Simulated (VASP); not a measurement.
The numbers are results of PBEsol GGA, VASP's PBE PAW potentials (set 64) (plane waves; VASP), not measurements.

The input files of a VASP run:

KPOINTS:
```
Automatic mesh
0
Gamma
10 10 5
0 0 0
```

File POSCAR:
```
TiS2
1.0
  1.6723090741  -2.8965246339   0.0000000000
  1.6723090741   2.8965246339   0.0000000000
  0.0000000000   0.0000000000   5.6073150330
Ti S
1 2
Cart
  0.0000000000   0.0000000000   0.0000000000
  1.6723090741   0.9655101423   1.4300395347
  1.6723090741  -0.9655101423   4.1772754983
```

### INCAR
```
SYSTEM = TiS2
PREC = Accurate
ENCUT = 400
EDIFF = 1E-8
NELM = 100
ALGO = Normal
LREAL = .FALSE.
LASPH = .TRUE.
ISMEAR = 1
SIGMA = 0.1
GGA = PS
LMAXMIX = 4
LWAVE = .FALSE.
LCHARG = .FALSE.
IBRION = 1
ISIF = 2
NSW = 30
EDIFFG = -0.001
```

POTCAR, in this order: Ti_sv S (PBE.64 set). Program: vasp_std.

Output

OSZICAR:
```
       N       E                     dE             d eps       ncg     rms          rms(c)
DAV:   1     0.182988569070E+03    0.18299E+03   -0.10428E+04  1856   0.127E+03
DAV:   2    -0.718750584464E+01   -0.19018E+03   -0.18786E+03  2064   0.349E+02
DAV:   3    -0.241528021743E+02   -0.16965E+02   -0.16645E+02  2752   0.995E+01
DAV:   4    -0.246319571659E+02   -0.47915E+00   -0.47901E+00  2488   0.171E+01
DAV:   5    -0.246468464559E+02   -0.14889E-01   -0.14889E-01  2896   0.259E+00    0.155E+01
DAV:   6    -0.221754312191E+02    0.24714E+01   -0.38530E+01  2464   0.521E+01    0.107E+01
DAV:   7    -0.213888799148E+02    0.78655E+00   -0.18878E+01  2648   0.316E+01    0.571E+00
DAV:   8    -0.211895931457E+02    0.19929E+00   -0.34755E+00  2328   0.152E+01    0.260E+00
DAV:   9    -0.211332009629E+02    0.56392E-01   -0.43971E-01  2440   0.550E+00    0.587E-01
DAV:  10    -0.211334207987E+02   -0.21984E-03   -0.18809E-02  2200   0.123E+00    0.303E-01
DAV:  11    -0.211348250425E+02   -0.14042E-02   -0.15336E-02  2808   0.891E-01    0.304E-01
DAV:  12    -0.211333979078E+02    0.14271E-02   -0.77109E-03  2712   0.635E-01    0.624E-02
DAV:  13    -0.211334122042E+02   -0.14296E-04   -0.10405E-04  2040   0.822E-02    0.314E-02
DAV:  14    -0.211333997951E+02    0.12409E-04   -0.64950E-05  3008   0.557E-02    0.758E-03
DAV:  15    -0.211333993682E+02    0.42691E-06   -0.17708E-06  1936   0.112E-02    0.407E-03
DAV:  16    -0.211333994282E+02   -0.59948E-07   -0.13129E-06  2776   0.740E-03    0.189E-03
DAV:  17    -0.211333994190E+02    0.91468E-08   -0.44514E-08  2000   0.165E-03
   1 F= -.21133399E+02 E0= -.21133476E+02  d E =-.211334E+02
       N       E                     dE             d eps       ncg     rms          rms(c)
DAV:   1    -0.211334069575E+02   -0.75293E-05   -0.83495E-04  1904   0.138E-01    0.168E-02
DAV:   2    -0.211334100368E+02   -0.30793E-05   -0.36981E-05  2160   0.422E-02    0.967E-03
DAV:   3    -0.211334099170E+02    0.11979E-06   -0.29475E-06  2824   0.143E-02    0.509E-03
DAV:   4    -0.211334098678E+02    0.49240E-07   -0.88048E-07  2520   0.651E-03    0.455E-03
DAV:   5    -0.211334099405E+02   -0.72734E-07   -0.34954E-07  2216   0.443E-03    0.929E-04
DAV:   6    -0.211334099501E+02   -0.95979E-08   -0.49306E-08  2024   0.159E-03
   2 F= -.21133410E+02 E0= -.21133487E+02  d E =-.105311E-04
       N       E                     dE             d eps       ncg     rms          rms(c)
DAV:   1    -0.211334106813E+02   -0.74082E-06   -0.26722E-04  1888   0.779E-02    0.945E-03
DAV:   2    -0.211334116988E+02   -0.10175E-05   -0.12247E-05  2120   0.246E-02    0.565E-03
DAV:   3    -0.211334116630E+02    0.35830E-07   -0.11424E-06  2808   0.888E-03    0.290E-03
DAV:   4    -0.211334116537E+02    0.92791E-08   -0.27549E-07  2424   0.367E-03    0.260E-03
DAV:   5    -0.211334117040E+02   -0.50305E-07   -0.10780E-07  2144   0.243E-03    0.545E-04
DAV:   6    -0.211334117090E+02   -0.49695E-08   -0.14499E-08  1184   0.898E-04
   3 F= -.21133412E+02 E0= -.21133489E+02  d E =-.175887E-05
```

OUTCAR:
```
------------------------ aborting loop because EDIFF is reached ----------------------------------------
  FORCE on cell =-STRESS in cart. coord.  units (eV):
  Direction    XX          YY          ZZ          XY          YZ          ZX
  --------------------------------------------------------------------------------------
  Total       -0.0206880     -0.0206880     -0.0136722      0.0000000      0.0000000      0.0000000
  in kB       -0.6101703     -0.6101705     -0.4032476      0.0000000      0.0000000      0.0000000
  external PRESSURE =      -0.5411961 kB  Pullay stress =       0.0000000 kB
  volume of cell :       54.32
      direct lattice vectors                 reciprocal lattice vectors
     1.672309074 -2.896524634  0.000000000     0.298987793 -0.172620662  0.000000000
     1.672309074  2.896524634  0.000000000     0.298987793  0.172620662  0.000000000
     0.000000000  0.000000000  5.607315033     0.000000000  0.000000000  0.178338473
  FREE ENERGIE OF THE ION-ELECTRON SYSTEM (eV)
  ---------------------------------------------------
  free  energy   TOTEN  =       -21.1334117090 eV

  energy  without entropy=      -21.1336448916  energy(sigma->0) =      -21.13348944

 reached required accuracy - stopping structural energy minimisation
```
(Selected blocks of OUTCAR.)

**CONTCAR**
```
TiS2
   1.00000000000000
     1.6723090741000000   -2.8965246338999999    0.0000000000000000
     1.6723090741000000    2.8965246338999999    0.0000000000000000
     0.0000000000000000    0.0000000000000000    5.6073150329999999
  Ti              S
     1     2
Direct
     0.0000000000000000   -0.0000000000000000   -0.0000000000000000
     0.3333330000000032    0.6666669999999968    0.2548632248545871
     0.6666669999999968    0.3333330000000032    0.7451367751454129
```

Without a dispersion term in the relaxation, distances and binding between the weakly bound layers, chains or molecules are unreliable, and so is what depends on them.

The compound is TiS2 in the 1T layered structure. This run relaxes the ions in a fixed cell. Symmetry was kept, so distortions that lower it aren't found. The start is the result of an earlier pass.
